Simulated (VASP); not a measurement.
# LiF (I4/mmm) in VASP: single point with LDA

Aim: the single point of LiF with LDA.

Program: VASP 6.6.1. These are calculated values, not measurements. Logs are shortened: lines on timing, memory, paths and dates and some standing lists are left out, and cuts for length are marked.

### 1 Starting point

Symmetry: I4/mmm, No. 139, tetragonal system. Conventional cell: a = 2.878 Å, b = 2.878 Å, c = 3.816 Å, α = 90.00°, β = 90.00°, γ = 90.00°. F (site symmetry 4/mmm) is surrounded by 6 Li at 1.91 to 2.04 Å. Li (site symmetry 4/mmm) has 6 F at 1.91 to 2.04 Å as nearest neighbours.

The cell was built by a generator and needn't be a form met in nature.

### 2 Single point, LDA

The input, INCAR:

```
SYSTEM = LiF
PREC = Accurate
ENCUT = 520
EDIFF = 1E-6
ISMEAR = 0
SIGMA = 0.01
LREAL = .FALSE.
LASPH = .TRUE.
NELM = 80
ALGO = Normal
ISIF = 2
LWAVE = .FALSE.
LCHARG = .FALSE.
GGA = CA
NBANDS = 18
```

The input, KPOINTS:

```
regular mesh
0
G
  8 8 6
  0 0 0
```

The input, POSCAR:

```
LiF
1.0
    2.8780000000      0.0000000000      0.0000000000
    0.0000000000      2.8780000000      0.0000000000
    0.0000000000      0.0000000000      3.8161078924
F Li
2 2
Direct
    0.0000000000      0.0000000000      0.0000000000
    0.5000000000      0.5000000000      0.5000000000
    0.5000000000      0.5000000000      0.0000000000
    0.0000000000      0.0000000000      0.5000000000
```

Potentials or basis: VASP PAW LDA potentials, release 64 (F, Li_sv).

Launch:

```bash
$ cat potpaw_LDA.64/F/POTCAR potpaw_LDA.64/Li_sv/POTCAR > POTCAR
$ mpirun -np 1 vasp_std > vasp.out
```

OUTCAR:

```text
SYSTEM = LiF
   PREC = Accurate
   ENCUT = 520
   EDIFF = 1E-6
   ISMEAR = 0
   LREAL = .FALSE.
   LASPH = .TRUE.
   NELM = 80
   ISIF = 2
   GGA = CA

 ion  position               nearest neighbor table
   1  0.000  0.000  0.000-   4 1.91   4 1.91   3 2.04   3 2.04   3 2.04   3 2.04
   2  0.500  0.500  0.500-   3 1.91   3 1.91   4 2.04   4 2.04   4 2.04   4 2.04
   3  0.500  0.500  0.000-   2 1.91   2 1.91   1 2.04   1 2.04   1 2.04   1 2.04
   4  0.000  0.000  0.500-   1 1.91   1 1.91   2 2.04   2 2.04   2 2.04   2 2.04

  LATTYP: Found a simple tetragonal cell.
 ALAT       =     2.8780000000
 C/A-ratio  =     1.3259582670

  Lattice vectors:

 A1 = (   2.8780000000,   0.0000000000,   0.0000000000)
 A2 = (   0.0000000000,   2.8780000000,   0.0000000000)
 A3 = (   0.0000000000,   0.0000000000,   3.8161078924)

Analysis of symmetry for initial positions (statically):
=====================================================================
 Subroutine PRICEL returns following result:

  LATTYP: Found a body centered tetragonal cell.
 ALAT       =     2.8780000000
 C/A-ratio  =     1.3259582670

  Lattice vectors:

 A1 = (  -1.4390000000,  -1.4390000000,  -1.9080539462)
 A2 = (   1.4390000000,   1.4390000000,  -1.9080539462)
 A3 = (   1.4390000000,  -1.4390000000,   1.9080539462)

   2 primitive cells build up your supercell.

 Routine SETGRP: Setting up the symmetry group for a
 simple tetragonal supercell.

 Subroutine GETGRP returns: Found 16 space group operations
 (whereof 16 operations were pure point group operations)
 out of a pool of 16 trial point group operations.

The static configuration has the point symmetry D_4h.

Analysis of symmetry for dynamics (positions and initial velocities):
=====================================================================
 Subroutine PRICEL returns following result:

  LATTYP: Found a body centered tetragonal cell.
 ALAT       =     2.8780000000
 C/A-ratio  =     1.3259582670

  Lattice vectors:

 A1 = (  -1.4390000000,  -1.4390000000,  -1.9080539462)
 A2 = (   1.4390000000,   1.4390000000,  -1.9080539462)
 A3 = (   1.4390000000,  -1.4390000000,   1.9080539462)

   2 primitive cells build up your supercell.

 Routine SETGRP: Setting up the symmetry group for a
 simple tetragonal supercell.

 Subroutine GETGRP returns: Found 16 space group operations
[... 96 lines left out ...]
   ICHARG =      2    charge: 1-file 2-atom 10-const
   ISPIN  =      1    spin polarized calculation?
   LNONCOLLINEAR =      F non collinear calculations
   LSORBIT =      F    spin-orbit coupling
   LASPH  =      T    aspherical Exc in radial PAW
   ENCUT  =  520.0 eV  38.22 Ry    6.18 a.u.   5.35  5.35  7.10*2*pi/ulx,y,z
   NELM   =     80;   NELMIN=  2; NELMDL= -5     # of ELM steps
   EDIFF  = 0.1E-05   stopping-criterion for ELM
   LREAL  =      F    real-space projection
   EDIFFG = 0.1E-04   stopping-criterion for IOM
   NSW    =      0    number of steps for IOM
   IBRION =     -1    ionic relax: 0-MD 1-quasi-New 2-CG
   NFREE  =      0    steps in history (QN), initial steepest desc. (CG)
   ISIF   =      2    stress and relaxation
   ISYM   =      2    0-nonsym 1-usesym 2-fastsym
   POTIM  = 0.5000    time-step for ionic-motion
   TEBEG  =    0.0;   TEEND  =   0.0 temperature during run
   PSTRESS=    0.0 pullay stress
   NELECT =      20.0000    total number of electrons
   NUPDOWN=      -1.0000    fix difference up-down
   EMIN   =  10.00;   EMAX   =-10.00  energy-range for DOS
   EFERMI =   0.00;   METHOD = LEGACY
   ISMEAR =     0;   SIGMA  =   0.01  broadening in eV -4-tet -1-fermi 0-gaus
   EFERMI_NEDOS =   21; number of points for ismear=-14 and -15
   IALGO  =     38    algorithm
   IMIX   =      4    mixing-type and parameters
     AMIX     =   0.40;   BMIX     =  1.00
     AMIX_MAG =   1.60;   BMIX_MAG =  1.00
  volume/ion in A,a.u.               =       7.90        53.33
  Fermi-wavevector in a.u.,A,eV,Ry     =   1.405457  2.655928 26.875698  1.975308
  Thomas-Fermi vector in A             =   2.527916
   LORBIT       =      0    0 simple, 1 ext, 2 COOP (PROOUT), +10 PAW based schemes
   GGA     = CA    functional components
   LHFCALC =     F    Hartree Fock is set to
   AEXX    =    0.0000 exact exchange contribution
   IVDW    =     0    specifies the selected vdW correction
   LEPSILON=     F    determine dielectric tensor
   LRPA    =     F    only Hartree local field effects (RPA)
 non-spin polarized calculation
 Gauss-broadening in eV      SIGMA  =   0.01
  energy-cutoff  :      520.00
  volume of cell :       31.61
 maximum number of plane-waves:       872
 NGX is ok and might be reduce to    24
   NGX = 11   NGY = 11   NGZ = 15

 number of electron      19.9999970 magnetization

 Free energy of the ion-electron system (eV)
  ---------------------------------------------------
  ext. energy  EPLUGINS =         0.00000000
  ---------------------------------------------------
  free energy    TOTEN  =       -20.95543866 eV

  energy without entropy =      -20.95543866  energy(sigma->0) =      -20.95543866

 E-fermi :  -0.8444     XC(G=0): -10.8310

 val. band max:       -1.0396439120   @ k =   0.0000   0.0000   0.0000
 cond. band min:       8.0207854739   @ k =   0.0000   0.0000   0.0000
 fundamental gap:      9.0604293859
 Fermi energy:        -0.8444160332

 k-point     1 :       0.0000    0.0000    0.0000
  band No.  band energies     occupation
      1     -40.7680      2.00000
      2     -40.6565      2.00000
      3     -20.7546      2.00000
      4     -19.9138      2.00000
      5      -4.3139      2.00000
      6      -2.3175      2.00000
[... 481 lines left out ...]
      5      -3.4257      2.00000
      6      -3.4257      2.00000
[... 10 lines left out ...]
     17      18.5710      0.00000
     18      18.5710      0.00000

 [... further k-points ...]
[... 5 lines left out ...]
  --------------------------------------------------------------------------------------
  -------------------------------------------------------------------------------------
  Total       -1.1656626     -1.1656626     -0.0369427      0.0000000      0.0000000      0.0000000
  in kB      -59.0855439    -59.0855439     -1.8725646      0.0000000      0.0000000      0.0000000
  external PRESSURE =     -40.0145508 kB  Pullay stress =       0.0000000 kB

 VOLUME and BASIS-vectors are now :
 -----------------------------------------------------------------------------
  energy-cutoff  :      520.00
  volume of cell :       31.61
      direct lattice vectors                 reciprocal lattice vectors
     2.878000000  0.000000000  0.000000000     0.347463516  0.000000000  0.000000000
     0.000000000  2.878000000  0.000000000     0.000000000  0.347463516  0.000000000
     0.000000000  0.000000000  3.816107892     0.000000000  0.000000000  0.262047098

 POSITION                                       TOTAL-FORCE (eV/Angst)
 -----------------------------------------------------------------------------------
      0.00000      0.00000      0.00000        -0.000000      0.000000     -0.000000
      1.43900      1.43900      1.90805         0.000000     -0.000000      0.000000
      1.43900      1.43900      0.00000         0.000000      0.000000     -0.000000
      0.00000      0.00000      1.90805        -0.000000      0.000000     -0.000000
 -----------------------------------------------------------------------------------
    total drift:                                0.000000     -0.000000     -0.000000

  FREE ENERGIE OF THE ION-ELECTRON SYSTEM (eV)
  ---------------------------------------------------
  free  energy   TOTEN  =       -20.9554386599 eV

  energy  without entropy=      -20.9554386599  energy(sigma->0) =      -20.95543866
```

It took 14 s on 1 thread of AMD EPYC 9R45 (Zen 5), shared host; peak memory 0.11 GiB.

What came out:

| Property | Result |
| --- | --- |
| Free energy | -20.9554 eV |
| Band gap on the k mesh | 9.06 eV |

Caveat: the cutoff is under 1.25 times the usual one of these potentials, so pressure, stress and relaxed cells hold a basis-set (Pulay) error. LDA gaps usually lie below the measured ones, often by a third to a half.
